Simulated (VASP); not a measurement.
Level of theory: LDA (Ceperley-Alder, Perdew-Zunger), VASP's LDA PAW potentials (set 64) (plane waves; VASP).

VASP ran on this input.

### KPOINTS
```
kpoints
0
G
6 6 4
```

**POSCAR**
```
BaSn2
1
    4.6636163367     0.0000000000     0.0000000000
   -2.3318081684     4.0388106762     0.0000000000
    0.0000000000     0.0000000000     5.3256443087
Ba Sn
1 2
Direct
 -0.0000000000   0.0000000000   0.5000000000
  0.6666670000   0.3333330000   0.8973926385
  0.3333330000   0.6666670000   0.1026073615
```

**INCAR**
```
! general
SYSTEM   = BaSn2
PREC     = Accurate
ENCUT    = 400
LREAL    = F
LASPH    = T

! electronic loop
EDIFF    = 1E-8
NELM     = 100
ALGO     = Normal
LMAXMIX  = 4

! smearing
ISMEAR   = 0
SIGMA    = 0.01

! output
LWAVE    = F
LCHARG   = F

! other
LEPSILON = T
```

POTCAR, in this order: Ba_sv Sn_d (LDA.64 set). Program: vasp_std.

Output

### OUTCAR
```
 ion  position               nearest neighbor table
   1  0.000  0.000  0.500-   2 3.42   3 3.42   2 3.42   3 3.42   2 3.42   3 3.42   3 4.19   2 4.19
                             3 4.19   2 4.19   3 4.19   2 4.19
   2  0.667  0.333  0.897-   3 2.91   3 2.91   3 2.91   1 3.42   1 3.42   1 3.42   1 4.19   1 4.19
                             1 4.19
   3  0.333  0.667  0.103-   2 2.91   2 2.91   2 2.91   1 3.42   1 3.42   1 3.42   1 4.19   1 4.19
                             1 4.19
  LATTYP: Found a hexagonal cell.
 ALAT       =     4.6636163367
 C/A-ratio  =     1.1419559252
 Subroutine PRICEL returns:
 Original cell was already a primitive cell.
 Subroutine GETGRP returns: Found 12 space group operations
The static configuration has the point symmetry D_3d.
The dynamic configuration has the point symmetry D_3d.
 Subroutine INISYM returns: Found 12 space group operations
 Subroutine IBZKPT returns following result:
 Found     24 irreducible k-points:

 Following reciprocal coordinates:
            Coordinates               Weight
  0.000000  0.000000  0.000000      1.000000
  0.166667  0.000000  0.000000      6.000000
  0.333333 -0.000000  0.000000      6.000000
  0.500000 -0.000000  0.000000      3.000000
...
```

**OUTCAR**
```


 HEAD OF MICROSCOPIC STATIC DIELECTRIC TENSOR (INDEPENDENT PARTICLE, excluding Hartree and local field effects)
 ------------------------------------------------------
          46.048202    -0.000000    -0.000000
          -0.000000    46.048212    -0.000000
           0.000000    -0.000000    91.742150
 ------------------------------------------------------

 MACROSCOPIC STATIC DIELECTRIC TENSOR (including local field effects in DFT)
 ------------------------------------------------------
          44.264417    -0.000000     0.000000
          -0.000000    44.264427     0.000000
          -0.000000     0.000000    88.145543
 ------------------------------------------------------

 PIEZOELECTRIC TENSOR (including local field effects)  for field in x, y, z        (e  Angst)
          XX          YY          ZZ          XY          YZ          ZX
  --------------------------------------------------------------------------------
  x     0.00000     0.00000     0.00000     0.00000     0.00000     0.00000
  y     0.00000     0.00000     0.00000     0.00000     0.00000     0.00000
  z     0.00000     0.00000     0.00000     0.00000     0.00000     0.00000

 PIEZOELECTRIC TENSOR (including local field effects)  for field in x, y, z        (C/m^2)
          XX          YY          ZZ          XY          YZ          ZX
  --------------------------------------------------------------------------------
  x     0.00000     0.00000     0.00000     0.00000     0.00000     0.00000
  y     0.00000     0.00000     0.00000     0.00000     0.00000     0.00000
  z     0.00000     0.00000     0.00000     0.00000     0.00000     0.00000

 BORN EFFECTIVE CHARGES (including local field effects) (in |e|, cummulative output)
 ---------------------------------------------------------------------------------
 ion    1
    1     1.22966    -0.00000     0.00000
    2    -0.00000     1.22966     0.00000
    3     0.00000    -0.00000     2.22724
 ion    2
    1    -0.61483     0.00000    -0.00000
    2     0.00000    -0.61483    -0.00000
    3     0.00000     0.00000    -1.11362
 ion    3
    1    -0.61483     0.00000    -0.00000
    2     0.00000    -0.61483    -0.00000
    3    -0.00000     0.00000    -1.11362
```
(Selected blocks of OUTCAR.)

The dielectric response may not be converged in the k-mesh; for small gaps it tends to come out too large.

The structure comes from a computed database's BaSn2 entry (P-3m1); how it stands against other phases isn't given here. It was relaxed first, which changed the volume by -8 %.
